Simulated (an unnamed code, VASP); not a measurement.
# GaN in two plane-wave programs

Aim: how closely do two programs agree when they are given the same cell, functional and k mesh? The structure shown is the end of the unnamed-code relaxation below.

Calculated with the unnamed code; plane waves, with VASP 6.6.1 beside it; PBEsol.

### Step 1. The starting structure

It takes space group I4/mmm (No. 139, tetragonal). The conventional cell has a = 3.004 Å, b = 3.004 Å, c = 4.136 Å, α = 90.00°, β = 90.00°, γ = 90.00°. Nearest to Ga lie 6 N at 2.07 to 2.12 Å. N has 6 Ga at 2.07 to 2.12 Å nearest. Farther neighbours and most contacts between anions are not listed.

### Step 2. The unnamed code: relaxation, PBEsol

The unnamed code runs on its PAW soft_1 files.

This run makes the geometry at which the two programs are then compared.

Input file input.yaml:

```yaml
crystal:
  lattice:
    - [2.998991355, 0.0, 0.0]
    - [0.0, 2.998991355, 0.0]
    - [0.0, 0.0, 4.13571172]
  atoms:
    - { symbol: Ga, position: [0.0, 0.0, 0.0] }
    - { symbol: Ga, position: [0.5, 0.5, 0.5] }
    - { symbol: "N", position: [1.0, 0.0, 0.5] }
    - { symbol: "N", position: [0.5, 0.5, 1.0] }
kpoints:
  mp_grid: { grid: [9, 9, 7] }
scf:
  occupations: { method: fermi_dirac, width: 0.02 }
hamiltonian:
  xc: pbesol
  pseudopotentials: { kind: paw, paw: { folder: soft_1 }, xc_functional: pbe }
basis:
  ecutwfc: 600
output:
  forces: true
  stress: true
relax:
  f_tol: 0.005
  max_steps: 70
  cell: { stress_tol: 0.02, p_target: 0, fix: [c, alpha, beta, gamma] }
```

Launch:

```console
$ dft run input.yaml --threads 4 --pin off --max-ram 10240MiB --backend cpu --events-out ev --progress --plain --runs-dir out
```

Numbers of over 12 decimals in the logs are rounded to 6 here.

The program printed:

```text
Engine: dft, aarch64-unknown-linux-gnu
Pseudopotentials: kind: paw
Pseudopotential: Ga, paw, valence charge 13, recommended cutoff 420 eV (normal), soft_1/Ga.paw
Pseudopotential: N, paw, valence charge 5, recommended cutoff 420 eV (normal), soft_1/N.paw
Functional definition: PBEsol
  exchange = pbesol_x
  correlation = pbesol_c
Crystal: 4 atoms, lattice volume = 37.196 Å³
Basis set: ecut = 600 eV, 1229 PW (Γ), exchange–correlation on 48×48×72 points (8 copies of the dense FFT grid, shifted against one another)
Bands: 22, of which v1, the nominal top of the filled ones, is band 18 counted from 1 (17 counted from 0)
Symmetry: 32 space group operations
Space group: I4/mmm (ITA 139), of the structure as read, at distance tolerance 3.3e-5 Å
k-points: 60 of 567
Non-local potential: Ga, projectors of the file, l = 0: 2, l = 1: 2, l = 2: 3, l = 3: 1
Non-local potential: N, projectors of the file, l = 0: 2, l = 1: 2, l = 2: 1
PAW form: soft (Blöchl's): semilocal exchange-correlation on the pseudo side does not see the compensation charge
PAW frozen core: Ga, regenerated for the run's functional, and the local potential with it (the file was generated under x = pbe(κ = 0.804, μ = 0.219515), c = pbe(β = 0.066725))
PAW frozen core: N, regenerated for the run's functional, and the local potential with it (the file was generated under x = pbe(κ = 0.804, μ = 0.219515), c = pbe(β = 0.066725))
PAW one-centre angular grid: Ga, 590 points (default); XC on 64 Gauss nodes
PAW one-centre angular grid: N, 110 points (default); XC on 64 Gauss nodes
Initial density: superposition of atomic densities (chi_scale 0.1, normalization cell, long waves kept (reshape's long-wave potential 0.00 eV rms))
Initial wavefunctions: pseudopotential atomic-orbital guess
Functional: x = pbesol(κ = 0.804, μ = 0.123457), c = pbesol(β = 0.046)
SCF iter   1: F=—  HF=-8244.875437 eV  |F-HF|=—  |Δ(HF+E_count)|=         —  Δρ=1.14e-1  dr2=3.25e0  ethr=3.10e-3  ⟨swp⟩=4.3  Hψ=5151  notcnv=0
preconditioner: auto → none  [insulator: Δε(μ)=1.707 eV  Ē_g=17.194 eV  σ=0.020 eV  W_gap=1.00  n_scr=14 (ndim 8)  ℏωp=36.5 eV  f_vac=0.000  D(μ)=0.00/eV (n_scr^D=0)  ε∞_Penn≈5.5]
SCF iter   2: F=—  HF=-8244.054985 eV  |F-HF|=—  |Δ(HF+E_count)|=   8.20e-1  Δρ=4.68e-2  dr2=3.56e-1  ethr=3.10e-3  ⟨swp⟩=2.2  Hψ=2424  notcnv=0
SCF iter   3: F=—  HF=-8243.985997 eV  |F-HF|=—  |Δ(HF+E_count)|=   6.90e-2  Δρ=1.08e-2  dr2=1.46e-2  ethr=9.88e-4  ⟨swp⟩=2.0  Hψ=1877  notcnv=0
SCF iter   4: F=—  HF=-8243.985296 eV  |F-HF|=—  |Δ(HF+E_count)|=   7.01e-4  Δρ=2.56e-3  dr2=1.47e-3  ethr=4.06e-5  ⟨swp⟩=2.1  Hψ=2620  notcnv=0
SCF iter   5: F=—  HF=-8243.983125 eV  |F-HF|=—  |Δ(HF+E_count)|=   2.17e-3  Δρ=2.38e-4  dr2=7.60e-6  ethr=4.08e-6  ⟨swp⟩=2.0  Hψ=2618  notcnv=0
SCF iter   6: F=—  HF=-8243.983121 eV  |F-HF|=—  |Δ(HF+E_count)|=   4.00e-6  Δρ=5.84e-5  dr2=5.75e-7  ethr=2.11e-8  ⟨swp⟩=2.0  Hψ=2359  notcnv=0
SCF iter   7: F=—  HF=-8243.983120 eV  |F-HF|=—  |Δ(HF+E_count)|=   1.78e-6  Δρ=1.31e-5  dr2=2.89e-8  ethr=2.78e-10  ⟨swp⟩=4.2  Hψ=4820  notcnv=0
SCF iter   8: F=-8243.983120 eV  HF=-8243.983120 eV  |F-HF|=2.26e-9  |Δ(HF+E_count)|=   8.22e-8  Δρ=1.49e-6  dr2=3.54e-10  ethr=8.03e-11  ⟨swp⟩=4.0  Hψ=4588  notcnv=0
SCF 1 converged in 8 iterations: F = -8243.983120 eV  dr2 = 3.54e-10
  greatest PAW one-centre occupation: 0.997 electrons in one spin orbital (limit 2), on the Ga atom at site 1 (counted from 0), in its partial waves of l = 2
relax step   1: F+E_penalty+E_count = -8243.98311951 eV  Δ(F+E_penalty+E_count) = +0.000e0 eV  max|allowed force component| = 8.098e-30 eV/Å  Δτ_max = 0.0000 Å  P = +2.679 GPa  Ω = 37.196 Å³  fix = [c, alpha, beta, gamma]  reactions: c +6.181 GPa  (8 SCF iters, dr2 threshold 1.00e-7 eV, accepted)
[...]
relax step   2: F+E_penalty+E_count = -8243.98339891 eV  Δ(F+E_penalty+E_count) = -2.794e-4 eV  max|allowed force component| = 1.072e-29 eV/Å  Δτ_max = 0.0000 Å  P = +2.273 GPa  Ω = 37.261 Å³  energy of the carried Pulay correction = -4.771e-6 eV  fix = [c, alpha, beta, gamma]  reactions: c +5.858 GPa  (6 SCF iters, dr2 threshold 4.00e-7 eV, accepted)
[...]
relax step   3: F+E_penalty+E_count = -8243.98349940 eV  Δ(F+E_penalty+E_count) = -1.005e-4 eV  max|allowed force component| = 7.790e-30 eV/Å  Δτ_max = 0.0000 Å  P = +1.841 GPa  Ω = 37.331 Å³  energy of the carried Pulay correction = -9.910e-6 eV  fix = [c, alpha, beta, gamma]  reactions: c +5.512 GPa  (6 SCF iters, dr2 threshold 4.00e-7 eV, accepted)
[...]
relax step   4: F+E_penalty+E_count = -8243.98351031 eV  Δ(F+E_penalty+E_count) = -1.091e-5 eV  max|allowed force component| = 4.869e-30 eV/Å  Δτ_max = 0.0000 Å  P = +1.841 GPa  Ω = 37.331 Å³  fix = [c, alpha, beta, gamma]  reactions: c +5.512 GPa  stress off target by 5.24e-3 GPa on what of the cell is left free  SCF on the basis re-selected at this cell (its energy is not comparable with the rows above)  (8 SCF iters)
basis re-selected at this cell: Δ(F+E_penalty+E_count) = -1.091e-5 eV, ΔP = +0.000 GPa vs the last step (what re-selecting the basis moved, of the pressure what is left beyond the Pulay correction that the steps carried, after the strain that the cell walked since its last selection, with what the two solves' SCF thresholds leave and, on support functions, any second-order correction that the steps lacked; it is no measure of the basis error at this ecutwfc). The dense FFT grid was sized anew with the basis: this SCF ran on 25×25×36 points, the steps before it on 24×24×36, so part of this shift can come from that change (see relax.cell in the input reference). [rest of the remark cut]
SCF converged after 8 iterations
Free energy (F): -8243.983510 eV
Harris-Foulkes:  -8243.983510 eV  (|F-HF|=3.64e-12)
Internal energy: -8243.983510 eV  (E = F + TS)
E sigma→0 (E₀):  -8243.983510 eV
Entropy (-TS):   -0.000000 eV (-0.000 meV/atom)
Fermi energy:    13.455631 eV
--- Per-component energies (eV) ---
  E_band       = 96.704670
  E_kinetic    = 483.499072
  E_local      = -2243.082013  (includes V_loc(G=0)·N_el)
  E_nonlocal   = -103.482296
  E_hartree    = 1552.341678
  E_xc         = -243.042812
  E_vxc        = -262.199882  (∫ρ·V_xc dr)
  E_paw        = -4166.500958  (= ΣΔE_a)
  E_vpaw       = -882.713577  (= ΣTr[D̂ρ^β])
  E_aug_tail   = 0.000010  (compensation charges beyond the density's cutoff)
  E_ewald      = -3525.498347
  E_core_change = 1.782156  (= ΣΔE_core)
  E_smearing   = -0.000000  (= −TS)
  E_closure    = -0.000000  (closes the sum)
  Σ components = -8243.983510   (vs F -8243.983510, Δ=0.00e0)
--- Forces (eV/Å), atoms counted from 1 ---
  atom   1  Ga     0.00000000    -0.00000000     0.00000000
  atom   2  Ga     0.00000000    -0.00000000     0.00000000
  atom   3  N      0.00000000    -0.00000000    -0.00000000
  atom   4  N      0.00000000    -0.00000000    -0.00000000
  max |Σ_I F_I| component: 1.69e-29 eV/Å
--- Stress (GPa, compression-positive) ---
        0.005238       0.000000      -0.000000
        0.000000       0.005238       0.000000
       -0.000000       0.000000       5.512226
  P = ⅓ Tr σ = 1.8409 GPa (18.409 kbar)
--- Relaxed structure (3 steps of the walk, 3 accepted, 1 SCFs on fresh bases) ---
  F+E_penalty+E_count = -8243.98351031 eV   max|allowed force component| = 4.869e-30 eV/Å   (the final SCF, on the basis selected at the relaxed cell)
  cell:  # Å, volume = 37.3310 Å³
    - [3.004412, 0, 0.0]
    - [0, 3.004412, 0.0]
    - [0.0, 0.0, 4.13571172]
  atoms:
    - { symbol: Ga, position: [0, 0, 0] }
    - { symbol: Ga, position: [0.500000, 0.500000, 0.5] }
    - { symbol: N, position: [1.000000, 0, 0.5] }
    - { symbol: N, position: [0.500000, 0.500000, 1.0] }
```

Together with a second run for the bands (not shown), it took 7 s on 4 threads of Arm Neoverse V1, shared host.

### Step 3. VASP: single point, PBEsol, pair 1

The same cell, functional, mesh and smearing now go to VASP, with its own data sets.

Lines of VASP's logs that name or quote its potential files are left out.

Input file INCAR:

```
SYSTEM = GaN
PREC = Accurate
ENCUT = 600
EDIFF = 1E-06
NELM = 120
ISMEAR = -1
SIGMA = 0.02
LREAL = .FALSE.
ALGO = Normal
GGA = PS
NBANDS = 24
LORBIT = 11
LWAVE = .FALSE.
LCHARG = .FALSE.
ISIF = 2
LASPH = .TRUE.
GGA_COMPAT = .FALSE.
EFERMI = MIDGAP
KPAR = 2
```

Input file POSCAR:

```
GaN
1.0
    3.0044118477      0.0000000000      0.0000000000
    0.0000000000      3.0044118477      0.0000000000
    0.0000000000      0.0000000000      4.1357117200
Ga N
2 2
Direct
    0.0000000000      0.0000000000      0.0000000000
    0.5000000000      0.5000000000      0.5000000000
    0.0000000000      0.0000000000      0.5000000000
    0.5000000000      0.5000000000      0.0000000000
```

Input file KPOINTS:

```
Automatic mesh
0
Gamma
9 9 7
0 0 0
```

Potentials, in the order of the species: Ga_d and N (PBE family, release 64).

Launch:

```console
$ mpirun -np 2 vasp_std
```

The program printed:

```text
[banner, memory and clock lines left out]
running    2 mpi-ranks, on    1 nodes
 distrk:  each k-point on    1 cores,    2 groups
 distr:  one band on    1 cores,    1 groups

 POSCAR found type information on POSCAR GaN
 POSCAR found :  2 types and       4 ions
|                                                                             |
|               ----> ADVICE to this user running VASP <----                  |
|                                                                             |
|     You enforced a specific xc type in the INCAR file but a different       |
|     [... a line on the potential file left out ...]
|     I HOPE YOU KNOW WHAT YOU ARE DOING!                                     |
|                                                                             |

 LDA part: xc-table for (Slater+PW92), standard interpolation
 POSCAR, INCAR and KPOINTS ok, starting setup
 FFT: planning ... GRIDC
 FFT: planning ... GRID_SOFT
 FFT: planning ... GRID
 WAVECAR not read
 entering main loop
       N       E                     dE             d eps       ncg     rms          rms(c)
DAV:   1     0.252077595174E+03    0.25208E+03   -0.19824E+04  3440   0.315E+03
DAV:   2     0.102156699818E+01   -0.25106E+03   -0.24012E+03  3136   0.517E+02
DAV:   3    -0.269164604926E+02   -0.27938E+02   -0.27634E+02  3280   0.141E+02
DAV:   4    -0.277774408384E+02   -0.86098E+00   -0.85861E+00  3808   0.267E+01
DAV:   5    -0.277925386260E+02   -0.15098E-01   -0.15077E-01  3312   0.326E+00    0.969E+00
DAV:   6    -0.245078965420E+02    0.32846E+01   -0.91747E+00  5040   0.539E+01    0.281E+00
DAV:   7    -0.245549554884E+02   -0.47059E-01   -0.13469E+00  3080   0.856E+00    0.232E+00
DAV:   8    -0.245294651096E+02    0.25490E-01   -0.20846E-01  4648   0.673E+00    0.873E-01
DAV:   9    -0.245097476130E+02    0.19717E-01   -0.72545E-02  4920   0.501E+00    0.179E-01
DAV:  10    -0.245102245669E+02   -0.47695E-03   -0.40754E-03  3120   0.529E-01    0.328E-02
DAV:  11    -0.245102177986E+02    0.67683E-05   -0.18705E-04  4648   0.303E-01    0.103E-02
DAV:  12    -0.245102177658E+02    0.32804E-07   -0.21434E-05  4392   0.850E-02    0.629E-03
DAV:  13    -0.245102184225E+02   -0.65672E-06   -0.34487E-06  3800   0.152E-02
   1 F= -.24510218E+02 E0= -.24510218E+02  d E =-.928267E-07
```

Parts of OUTCAR (step 3):

```text
ion  position               nearest neighbor table
   1  0.000  0.000  0.000-   3 2.07   3 2.07   4 2.12   4 2.12   4 2.12   4 2.12
   2  0.500  0.500  0.500-   4 2.07   4 2.07   3 2.12   3 2.12   3 2.12   3 2.12
   3  0.000  0.000  0.500-   1 2.07   1 2.07   2 2.12   2 2.12   2 2.12   2 2.12
   4  0.500  0.500  0.000-   2 2.07   2 2.07   1 2.12   1 2.12   1 2.12   1 2.12

  LATTYP: Found a simple tetragonal cell.
 ALAT       =     3.0044118477
 C/A-ratio  =     1.3765462026

 Subroutine GETGRP returns: Found 16 space group operations
 (whereof 16 operations were pure point group operations)

The static configuration has the point symmetry D_4h.

 Found     60 irreducible k-points:

   k-points           NKPTS =     60   k-points in BZ     NKDIM =     60   number of bands    NBANDS=     24

   dimension x,y,z NGX =    24 NGY =   24 NGZ =   36
   dimension x,y,z NGXF=    48 NGYF=   48 NGZF=   72

   ENCUT  =  600.0 eV  44.10 Ry    6.64 a.u.   6.00  6.00  8.26*2*pi/ulx,y,z

   NELECT =      36.0000    total number of electrons

 k-points in reciprocal lattice and weights: Automatic mesh
   0.00000000  0.00000000  0.00000000       0.002
   0.11111111  0.00000000  0.00000000       0.007
   0.22222222  0.00000000  0.00000000       0.007
   0.33333333  0.00000000  0.00000000       0.007
   0.44444444  0.00000000  0.00000000       0.007
   0.11111111  0.11111111  0.00000000       0.007
   0.22222222  0.11111111  0.00000000       0.014
   0.33333333  0.11111111  0.00000000       0.014
   0.44444444  0.11111111  0.00000000       0.014
[...]
0.44444444  0.33333333  0.42857143       0.028
   0.44444444  0.44444444  0.42857143       0.014

 average (electrostatic) potential at core
       1 -61.3448       2 -61.3448       3 -59.5777       4 -59.5777

 E-fermi :   8.1265

 k-point     1 :       0.0000    0.0000    0.0000
  band No.  band energies     occupation
    ...
     14       4.6803      2.00000
     15       4.6803      2.00000
     16       7.2029      2.00000
     17       7.4629      2.00000
     18       7.4629      2.00000
     19       8.3231      0.00011
     20      10.2828      0.00000
     21      15.3960      0.00000
     22      20.1001      0.00000
     23      22.2938      0.00000
    ...

 k-point     2 :       0.1111    0.0000    0.0000
  band No.  band energies     occupation
    ...
     14       3.7778      2.00000
     15       4.8778      2.00000
     16       6.5609      2.00000
     17       7.0350      2.00000
     18       7.5554      2.00000
     19       9.1657      0.00000
     20      11.1112      0.00000
     21      15.7993      0.00000
     22      19.9321      0.00000
     23      20.6883      0.00000
    ...

 k-point     3 :       0.2222    0.0000    0.0000
  band No.  band energies     occupation
    ...
     14       2.4070      2.00000
     15       5.0218      2.00000
     16       5.4311      2.00000
     17       6.5161      2.00000
     18       7.7655      2.00000
     19      10.5284      0.00000
     20      12.4685      0.00000
     21      16.5827      0.00000
     22      19.0333      0.00000
     23      19.0404      0.00000
    ...

  Total        0.0516966      0.0516966      1.3075017      0.0000000     -0.0000000      0.0000000
  in kB        2.2187253      2.2187253     56.1156044      0.0000000     -0.0000000      0.0000000
  external PRESSURE =      20.1843517 kB  Pullay stress =       0.0000000 kB

  energy-cutoff  :      600.00
  volume of cell :       37.33
      direct lattice vectors                 reciprocal lattice vectors
     3.004411848  0.000000000  0.000000000     0.332843848  0.000000000  0.000000000
     0.000000000  3.004411848  0.000000000     0.000000000  0.332843848  0.000000000
     0.000000000  0.000000000  4.135711720     0.000000000  0.000000000  0.241796350

 POSITION                                       TOTAL-FORCE (eV/Angst)
 -----------------------------------------------------------------------------------
      0.00000      0.00000      0.00000        -0.000000     -0.000000     -0.000000
      1.50221      1.50221      2.06786         0.000000      0.000000      0.000000
      0.00000      0.00000      2.06786        -0.000000     -0.000000     -0.000000
      1.50221      1.50221      0.00000         0.000000      0.000000     -0.000000
 -----------------------------------------------------------------------------------
    total drift:                                0.000000      0.000000     -0.000000

  FREE ENERGIE OF THE ION-ELECTRON SYSTEM (eV)
  ---------------------------------------------------
  free  energy   TOTEN  =       -24.5102184225 eV

  energy  without entropy=      -24.5102183297  energy(sigma->0) =      -24.51021838

 total charge
# of ion       s       p       d       tot
------------------------------------------
    1        0.720   0.759  10.207  11.686
    2        0.720   0.759  10.207  11.686
    3        1.232   2.478   0.000   3.710
    4        1.232   2.478   0.000   3.710
--------------------------------------------------
tot          3.903   6.475  20.414  30.792

[... 3 further parts left out ...]
```

The run ends at a pressure of 2.02 GPa.

### Step 4. Differences

Known differences besides the potentials themselves: the unnamed code makes its cores anew for this functional, VASP keeps those of its PBE data sets; the unnamed code's pressure holds a Pulay correction, VASP's none. Total energies have different zeros and are not compared.

The two programs side by side:

| quantity | unnamed code | VASP | difference |
| --- | --- | --- | --- |
| pressure (GPa) | 1.84 | 2.02 | -0.18 |
| gap on the k mesh (eV) | 0.441 | 0.429 | +0.012 |

A gap on the mesh is an upper bound, since the band edges may lie between its points.

### Step 5. The unnamed code: relaxation, PBEsol

This run makes the geometry at which the two programs are then compared. The cell compared in this pair holds 37.23 Å³, against 37.33 Å³ for the pair before.

The structure compared here is the end of the unnamed-code relaxation.

Changes to input.yaml since step 2:

```diff
@@ -2,5 +2,5 @@
   lattice:
-    - [2.998991355, 0.0, 0.0]
-    - [0.0, 2.998991355, 0.0]
-    - [0.0, 0.0, 4.13571172]
+    - [3.0064515325, 0.0, 0.0]
+    - [0.0, 3.0064515325, 0.0]
+    - [0.0, 0.0, 4.09351058]
   atoms:
```

Launch:

```console
$ dft run input.yaml --threads 4 --pin off --max-ram 10240MiB --backend cpu --events-out ev --progress --plain --runs-dir out
```

The program printed:

```text
[...]
Crystal: 4 atoms, lattice volume = 37.000 Å³
Basis set: ecut = 600 eV, 1209 PW (Γ), exchange–correlation on 50×50×72 points (8 copies of the dense FFT grid, shifted against one another)
Bands: 22, of which v1, the nominal top of the filled ones, is band 18 counted from 1 (17 counted from 0)
Symmetry: 32 space group operations
[...]
k-points: 60 of 567
[...]
P = ⅓ Tr σ = 2.8992 GPa (28.992 kbar)
--- Relaxed structure (3 steps of the walk, 3 accepted, 1 SCFs on fresh bases) ---
[...]
cell:  # Å, volume = 37.2259 Å³
    - [3.015605, 0, 0.0]
    - [0, 3.015605, 0.0]
    - [0.0, 0.0, 4.09351058]
  atoms:
    - { symbol: Ga, position: [0, 0, 0] }
    - { symbol: Ga, position: [0.500000, 0.500000, 0.500000] }
    - { symbol: N, position: [1.000000, 0, 0.500000] }
    - { symbol: N, position: [0.500000, 0.500000, 1.000000] }
[key lines of the parts left out:]
SCF converged after 8 iterations
Free energy (F): -8243.966657 eV
Fermi energy:    13.471247 eV
```

Together with a second run for the bands (not shown), it took 7.9 s on 4 threads of Arm Neoverse V1, shared host.

(Continued in part 2 of 2.)

[Lines on the potential files, build, host, timing and source positions are cut from VASP's logs without a mark.]

[Logs are printed without paths, hosts, clocks, repeated set-up lines and the standing remarks that a program may print on its own settings, such as how far it seeks lower states.]

[Hosts, paths, dates, database ids (printed as entryN), source tags and the programs' standing remarks are cut or masked in the printed files.]

[VASP runs that did not converge can be left out without a line of their own.]
